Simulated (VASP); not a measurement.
## Dielectric function of SnSe2

What does the band structure of SnSe2 give for its optical response? The cell is of the CdI2 type, one of the forms listed for this formula. The start is a cell from a database of measured crystal structures.

Method: PBE; plane waves and PAW (Sn_d, Se), in the first sound run; inputs show where later runs differ, in VASP 6.6.1.

## 1. Starting point

It takes space group P-3m1 (No. 164, trigonal). The conventional cell has a = 3.811 Å, b = 3.811 Å, c = 6.136 Å, α = 90.00°, β = 90.00°, γ = 120.00°. Nearest to Sn lie 6 Se at 2.68 Å. Nearest to Se lie 3 Sn at 2.68 Å. Farther neighbours and most contacts between anions are not listed.

Coordinates:

```cif
data_structure
_symmetry_space_group_name_H-M 'P-3m1'
_symmetry_Int_Tables_number 164
_cell_length_a 3.8110
_cell_length_b 3.8110
_cell_length_c 6.1360
_cell_angle_alpha 90.000
_cell_angle_beta 90.000
_cell_angle_gamma 120.000
_cell_volume 77.18
loop_
_atom_site_label
_atom_site_type_symbol
_atom_site_symmetry_multiplicity
_atom_site_Wyckoff_symbol
_atom_site_fract_x
_atom_site_fract_y
_atom_site_fract_z
_atom_site_occupancy
Sn1 Sn 1 a 0.00000 0.00000 0.00000 1
Se1 Se 2 d 0.66667 0.33333 0.75100 1
```

## 2. Ground state

The ground state comes first.

INCAR

```
SYSTEM = SnSe2
PREC = Accurate
ENCUT = 400
EDIFF = 1E-07
NELM = 100
ISMEAR = 0
SIGMA = 0.05
LREAL = .FALSE.
ALGO = Normal
GGA = PE
NBANDS = 19
LORBIT = 11
LWAVE = .FALSE.
LCHARG = .FALSE.
KPAR = 4
```

POSCAR

```
SnSe2
1.0
    3.8110000000      0.0000000000      0.0000000000
   -1.9055000000      3.3004228138      0.0000000000
    0.0000000000      0.0000000000      6.1360000000
Sn Se
1 2
Direct
    0.0000000000      0.0000000000      0.0000000000
    0.6666666667      0.3333333333      0.7510000000
    0.3333333333      0.6666666667      0.2490000000
```

KPOINTS

```
Automatic mesh
0
Gamma
7 7 4
0 0 0
```

The projector-augmented-wave data sets are Sn_d and Se (PBE family, release 64).

Command:

```console
$ mpirun -np 4 vasp_std
```

The log of the run:

```text
[banner, memory and clock lines left out]
running    4 mpi-ranks, on    1 nodes
 distrk:  each k-point on    1 cores,    4 groups
 distr:  one band on    1 cores,    1 groups

 POSCAR found type information on POSCAR SnSe
 POSCAR found :  2 types and       3 ions
 LDA part: xc-table for (Slater+PW92), standard interpolation
 POSCAR, INCAR and KPOINTS ok, starting setup
 FFT: planning ... GRIDC
 FFT: planning ... GRID_SOFT
 FFT: planning ... GRID
 WAVECAR not read
 entering main loop
       N       E                     dE             d eps       ncg     rms          rms(c)
DAV:   1     0.184836856356E+03    0.18484E+03   -0.10669E+04  1073   0.129E+03
DAV:   2     0.810553992458E+01   -0.17673E+03   -0.17145E+03  1154   0.349E+02
DAV:   3    -0.114024892208E+02   -0.19508E+02   -0.19215E+02  1325   0.108E+02
DAV:   4    -0.120053135234E+02   -0.60282E+00   -0.60198E+00  1288   0.201E+01
DAV:   5    -0.120194085818E+02   -0.14095E-01   -0.14094E-01  1456   0.314E+00    0.524E+00
DAV:   6    -0.117615826895E+02    0.25783E+00   -0.51097E-01  1609   0.789E+00    0.338E+00
DAV:   7    -0.117404762411E+02    0.21106E-01   -0.17632E-01  1265   0.277E+00    0.100E+00
DAV:   8    -0.117401617518E+02    0.31449E-03   -0.13035E-02  1326   0.120E+00    0.290E-01
DAV:   9    -0.117406656840E+02   -0.50393E-03   -0.15447E-03  1190   0.295E-01    0.881E-02
DAV:  10    -0.117406756615E+02   -0.99775E-05   -0.11237E-04  1435   0.788E-02    0.347E-02
DAV:  11    -0.117407084267E+02   -0.32765E-04   -0.45168E-05  1139   0.389E-02    0.644E-03
DAV:  12    -0.117407093550E+02   -0.92833E-06   -0.23587E-06  1415   0.117E-02    0.590E-03
DAV:  13    -0.117407098932E+02   -0.53812E-06   -0.22898E-06  1139   0.845E-03    0.254E-03
DAV:  14    -0.117407099705E+02   -0.77326E-07   -0.55877E-08   981   0.148E-03
   1 F= -.11740710E+02 E0= -.11740710E+02  d E =-.199991E-16
```

It took 4.4 s on 4 MPI ranks of AMD EPYC 9R45, shared host; peak memory 0.64 GiB.

The logs omit lines about the potential files and the build; timing stands in the text.

Parts of OUTCAR (step 2):

```text
ion  position               nearest neighbor table
   1  0.000  0.000  0.000-   2 2.68   3 2.68   3 2.68   2 2.68   2 2.68   3 2.68
   2  0.667  0.333  0.751-   1 2.68   1 2.68   1 2.68
   3  0.333  0.667  0.249-   1 2.68   1 2.68   1 2.68

  LATTYP: Found a hexagonal cell.
 ALAT       =     3.8110000000
 C/A-ratio  =     1.6100760955

 Subroutine GETGRP returns: Found 12 space group operations
 (whereof 12 operations were pure point group operations)

The static configuration has the point symmetry D_3d.

 Found     28 irreducible k-points:

   k-points           NKPTS =     28   k-points in BZ     NKDIM =     28   number of bands    NBANDS=     19

   dimension x,y,z NGX =    28 NGY =   28 NGZ =   40
   dimension x,y,z NGXF=    56 NGYF=   56 NGZF=   80

   ENCUT  =  400.0 eV  29.40 Ry    5.42 a.u.   6.21  6.21 10.01*2*pi/ulx,y,z

   NELECT =      26.0000    total number of electrons

 k-points in reciprocal lattice and weights: Automatic mesh
   0.00000000  0.00000000  0.00000000       0.005
   0.14285714  0.00000000  0.00000000       0.031
   0.28571429 -0.00000000  0.00000000       0.031
   0.42857143 -0.00000000  0.00000000       0.031
   0.14285714  0.14285714  0.00000000       0.031
   0.28571429  0.14285714  0.00000000       0.061
   0.42857143  0.14285714  0.00000000       0.031
   0.28571429  0.28571429  0.00000000       0.031
   0.00000000  0.00000000  0.25000000       0.010
[...]
0.42857143  0.14285714  0.50000000       0.031
   0.28571429  0.28571429  0.50000000       0.031

 average (electrostatic) potential at core
       1-102.6794       2 -53.3427       3 -53.3427

 E-fermi :   4.4470

 k-point     1 :       0.0000    0.0000    0.0000
  band No.  band energies     occupation
    ...
      9       3.4717      2.00000
     10       3.4717      2.00000
     11       3.7788      2.00000
     12       3.7788      2.00000
     13       4.1718      2.00000
     14       5.2609      0.00000
     15       7.1146      0.00000
     16       8.8089      0.00000
     17       8.8089      0.00000
     18      12.3026      0.00000
    ...

 k-point     2 :       0.1429    0.0000    0.0000
  band No.  band energies     occupation
    ...
      9       1.7935      2.00000
     10       2.7907      2.00000
     11       2.8572      2.00000
     12       4.0458      2.00000
     13       4.1637      2.00000
     14       6.4054      0.00000
     15       7.8353      0.00000
     16       8.7579      0.00000
     17       9.1926      0.00000
     18      11.6497      0.00000
    ...

 k-point     3 :       0.2857   -0.0000    0.0000
  band No.  band energies     occupation
    ...
      9       0.3173      2.00000
     10       1.5623      2.00000
     11       2.0048      2.00000
     12       3.8372      2.00000
     13       4.0068      2.00000
     14       5.9503      0.00000
     15       8.1812      0.00000
     16       9.6558      0.00000
     17      10.0669      0.00000
     18      10.7049      0.00000
    ...

  Total        2.4638654      2.4638654      3.1745321     -0.0000000      0.0000000      0.0000000
  in kB       51.1485919     51.1485919     65.9016702     -0.0000000      0.0000000      0.0000000
  external PRESSURE =      56.0662847 kB  Pullay stress =       0.0000000 kB

  energy-cutoff  :      400.00
  volume of cell :       77.18
      direct lattice vectors                 reciprocal lattice vectors
     3.811000000  0.000000000  0.000000000     0.262398321  0.151495741  0.000000000
    -1.905500000  3.300422814  0.000000000     0.000000000  0.302991482  0.000000000
     0.000000000  0.000000000  6.136000000     0.000000000  0.000000000  0.162972621

 POSITION                                       TOTAL-FORCE (eV/Angst)
 -----------------------------------------------------------------------------------
      0.00000      0.00000      0.00000        -0.000000      0.000000      0.000000
      1.90550      1.10014      4.60814        -0.000000      0.000000     -0.805522
     -0.00000      2.20028      1.52786         0.000000     -0.000000      0.805522
 -----------------------------------------------------------------------------------
    total drift:                                0.000000      0.000000     -0.000000

  FREE ENERGIE OF THE ION-ELECTRON SYSTEM (eV)
  ---------------------------------------------------
  free  energy   TOTEN  =       -11.7407099705 eV

  energy  without entropy=      -11.7407099705  energy(sigma->0) =      -11.74070997

 total charge
# of ion       s       p       d       tot
------------------------------------------
    1        1.052   1.062  10.117  12.231
    2        1.483   2.335   0.030   3.848
    3        1.483   2.335   0.030   3.848
--------------------------------------------------
tot          4.019   5.733  10.176  19.928

[... 3 further parts left out ...]
```

The gap is read on the k-mesh alone, so it is an upper bound where the band edges lie off the mesh.

This step gave:

```
free energy (TOTEN)            : -11.74 eV
Fermi energy                   : 4.447 eV
pressure                       : 5.607 GPa
gap on the k-mesh              : 0.8021 eV
least direct gap on the k-mesh : 1.089 eV
```

The cell has a gap of 0.802 eV on this mesh and a pressure of +5.6 GPa, which holds the misfit of the given cell and coordinates with this functional, and any error of cutoff, mesh and data sets. Spin-orbit coupling is left out, which can shift or reorder these edges. Forces of up to 0.81 eV/Å remain in these settings.

## 3. Spectrum

LOPTICS sums the direct transitions; the mesh is finer and NBANDS larger than for the ground state.

INCAR, as its differences from that of step 2:

```diff
@@ -10,4 +10,3 @@
 GGA = PE
-NBANDS = 19
-LORBIT = 11
+NBANDS = 48
 LWAVE = .FALSE.
@@ -15 +14,4 @@
 KPAR = 4
+LOPTICS = .TRUE.
+NEDOS = 2000
+CSHIFT = 0.2
```

POSCAR is that of step 2.

KPOINTS

```
Automatic mesh
0
Gamma
10 10 5
0 0 0
```

Command:

```console
$ mpirun -np 4 vasp_std
```

The log of the run:

```text
[... set-up lines as in an earlier step ...]
 entering main loop
       N       E                     dE             d eps       ncg     rms          rms(c)
DAV:   1     0.215943161522E+03    0.21594E+03   -0.77949E+03  6920   0.520E+02
DAV:   2     0.184791303780E+02   -0.19746E+03   -0.17777E+03  6032   0.239E+02
DAV:   3    -0.109919392609E+02   -0.29471E+02   -0.28953E+02  6584   0.576E+01
DAV:   4    -0.120076658011E+02   -0.10157E+01   -0.10148E+01  6736   0.112E+01
DAV:   5    -0.120221753958E+02   -0.14510E-01   -0.14508E-01  7208   0.136E+00    0.525E+00
DAV:   6    -0.117663860141E+02    0.25579E+00   -0.23271E-01  8224   0.308E+00    0.326E+00
DAV:   7    -0.117439096195E+02    0.22476E-01   -0.92965E-02  7792   0.106E+00    0.108E+00
DAV:   8    -0.117442875363E+02   -0.37792E-03   -0.10170E-02  7624   0.473E-01    0.227E-01
DAV:   9    -0.117445804689E+02   -0.29293E-03   -0.76126E-04  6568   0.102E-01    0.665E-02
DAV:  10    -0.117446236705E+02   -0.43202E-04   -0.85372E-05  6872   0.293E-02    0.321E-02
DAV:  11    -0.117446521122E+02   -0.28442E-04   -0.17749E-05  6480   0.128E-02    0.770E-03
DAV:  12    -0.117446551122E+02   -0.30000E-05   -0.16377E-06  6936   0.445E-03    0.406E-03
DAV:  13    -0.117446554759E+02   -0.36368E-06   -0.70588E-07  6448   0.321E-03    0.212E-03
DAV:  14    -0.117446555526E+02   -0.76683E-07   -0.33212E-08  6280   0.806E-04
   1 F= -.11744656E+02 E0= -.11744656E+02  d E =-.227648E-12
 optical routines
 imaginary and real dielectric function
 recalculating local potential from charge density
 direction            1
 direction            2
 direction            3
```

Wall time 18 s (4 MPI ranks); peak memory 1.2 GiB; 65 s of CPU time.

Parts of OUTCAR (step 3):

```text
The static configuration has the point symmetry D_3d.

 Found     58 irreducible k-points:

   k-points           NKPTS =     58   k-points in BZ     NKDIM =     58   number of bands    NBANDS=     48

   NELECT =      26.0000    total number of electrons

 E-fermi :   4.4334

 k-point     1 :       0.0000    0.0000    0.0000
  band No.  band energies     occupation
    ...
      9       3.4704      2.00000
     10       3.4704      2.00000
     11       3.7773      2.00000
     12       3.7773      2.00000
     13       4.1706      2.00000
     14       5.2601      0.00000
     15       7.1140      0.00000
     16       8.8084      0.00000
     17       8.8084      0.00000
     18      12.3021      0.00000
    ...

 k-point     2 :       0.1000   -0.0000    0.0000
  band No.  band energies     occupation
    ...
      9       2.4036      2.00000
     10       3.0456      2.00000
     11       3.2744      2.00000
     12       3.9881      2.00000
     13       4.1888      2.00000
     14       6.0558      0.00000
     15       7.6836      0.00000
     16       8.5577      0.00000
     17       9.0146      0.00000
     18      12.1319      0.00000
    ...

  Total        2.4486329      2.4486329      3.1846905      0.0000000      0.0000000      0.0000000
  in kB       50.8323730     50.8323730     66.1125538      0.0000000      0.0000000      0.0000000
  external PRESSURE =      55.9257666 kB  Pullay stress =       0.0000000 kB

 POSITION                                       TOTAL-FORCE (eV/Angst)
 -----------------------------------------------------------------------------------
      0.00000      0.00000      0.00000        -0.000000      0.000000      0.000000
      1.90550      1.10014      4.60814         0.000000     -0.000000     -0.809268
     -0.00000      2.20028      1.52786         0.000000      0.000000      0.809268
 -----------------------------------------------------------------------------------
    total drift:                                0.000000      0.000000     -0.000000

  FREE ENERGIE OF THE ION-ELECTRON SYSTEM (eV)
  ---------------------------------------------------
  free  energy   TOTEN  =       -11.7446555526 eV

  energy  without entropy=      -11.7446555526  energy(sigma->0) =      -11.74465555

 plasma frequency squared (from intraband transitions) (eV^2)
  --------------------------------------------------------------------------------------
       0.000       0.000       0.000
       0.000       0.000       0.000
       0.000       0.000       0.000

[... 6 parts as in an earlier step ...]

[... 6 further parts left out ...]
```

These are independent-particle spectra without excitons or local fields, and fine structure depends on the mesh and on CSHIFT.

This step gave:

```
Fermi energy                   : 4.433 eV
pressure                       : 5.593 GPa
gap on the k-mesh              : 0.7751 eV
least direct gap on the k-mesh : 1.090 eV
```

The imaginary dielectric function has structure finer than the step of the table below, so its rows give means over 1 eV, whole bins alone (the curve runs from 0 to 25.0 eV). Peaks (eV: height): xx 4.4: 15.3; zz 1.9: 9.01, 5.1: 15.1, 5.8: 14.5.

Absorption under the direct gap is the tail of the CSHIFT broadening, and fine structure depends on the mesh. Imaginary dielectric function against photon energy; means over each step:

| photon energy (eV) | xx | zz |
| --- | --- | --- |
| 1 | 1.08 | 1.77 |
| 2 | 5.08 | 7.28 |
| 3 | 9.61 | 4.71 |
| 4 | 14.6 | 6.05 |
| 5 | 13.7 | 12.8 |
| 6 | 8.22 | 11.9 |
| 7 | 4.40 | 5.55 |
| 8 | 3.84 | 4.39 |
| 9 | 3.53 | 4.34 |
| 10 | 2.19 | 2.78 |
| 11 | 1.61 | 1.60 |
| 12 | 1.16 | 1.28 |
| 13 | 0.963 | 0.845 |
| 14 | 0.803 | 0.670 |
| 15 | 0.531 | 0.467 |
| 16 | 0.399 | 0.406 |
| 17 | 0.332 | 0.345 |
| 18 | 0.278 | 0.294 |
| 19 | 0.229 | 0.231 |
| 20 | 0.195 | 0.197 |
| 21 | 0.165 | 0.162 |
| 22 | 0.141 | 0.148 |
| 23 | 0.139 | 0.141 |
| 24 | 0.115 | 0.130 |

Real dielectric function against photon energy:

| photon energy (eV) | xx | zz |
| --- | --- | --- |
| 0.0 | 11.8 | 11.2 |
| 0.5 | 12.1 | 11.6 |
| 1.0 | 13.1 | 12.7 |
| 1.5 | 14.3 | 14.3 |
| 2.0 | 13.6 | 8.56 |
| 2.5 | 13.1 | 6.90 |
| 3.0 | 15.0 | 6.98 |
| 3.5 | 11.0 | 8.19 |
| 4.0 | 5.88 | 9.92 |
| 4.5 | 3.09 | 10.3 |
| 5.0 | 0.368 | 7.09 |
| 5.5 | -3.32 | 2.64 |
| 6.0 | -4.58 | -2.70 |
| 6.5 | -3.53 | -4.15 |
| 7.0 | -2.96 | -3.12 |
| 7.5 | -1.88 | -1.99 |
| 8.0 | -0.853 | -0.812 |
| 8.5 | -1.78 | -1.22 |
| 9.0 | -2.02 | -2.15 |
| 9.5 | -2.27 | -2.32 |
| 10.0 | -1.98 | -2.59 |
| 10.5 | -1.56 | -2.20 |
| 11.0 | -1.54 | -1.75 |
| 11.5 | -1.29 | -1.44 |
| 12.0 | -1.09 | -1.35 |
| 12.5 | -0.905 | -1.21 |
| 13.0 | -0.750 | -0.972 |
| 13.5 | -0.687 | -0.768 |
| 14.0 | -0.676 | -0.739 |
| 14.5 | -0.607 | -0.578 |
| 15.0 | -0.471 | -0.414 |
| 15.5 | -0.358 | -0.299 |
| 16.0 | -0.256 | -0.225 |
| 16.5 | -0.154 | -0.139 |
| 17.0 | -0.0810 | -0.0563 |
| 17.5 | -0.0198 | -0.00708 |
| 18.0 | 0.0489 | 0.0386 |
| 18.5 | 0.0989 | 0.0897 |
| 19.0 | 0.138 | 0.152 |
| 19.5 | 0.208 | 0.205 |
| 20.0 | 0.249 | 0.243 |
| 20.5 | 0.296 | 0.291 |
| 21.0 | 0.313 | 0.331 |
| 21.5 | 0.377 | 0.383 |
| 22.0 | 0.407 | 0.427 |
| 22.5 | 0.456 | 0.455 |
| 23.0 | 0.479 | 0.492 |
| 23.5 | 0.499 | 0.518 |
| 24.0 | 0.544 | 0.563 |
| 24.5 | 0.594 | 0.619 |

(Part 1 of 3 ends here.)

[Lines on the potential files, build, host, timing and source positions are cut from VASP's logs without a mark.]

[Logs are printed without paths, hosts, clocks, repeated set-up lines and the standing remarks that a program may print on its own settings, such as how far it seeks lower states.]

[Hosts, paths, dates, database ids (printed as entryN), source tags and the programs' standing remarks are cut or masked in the printed files.]
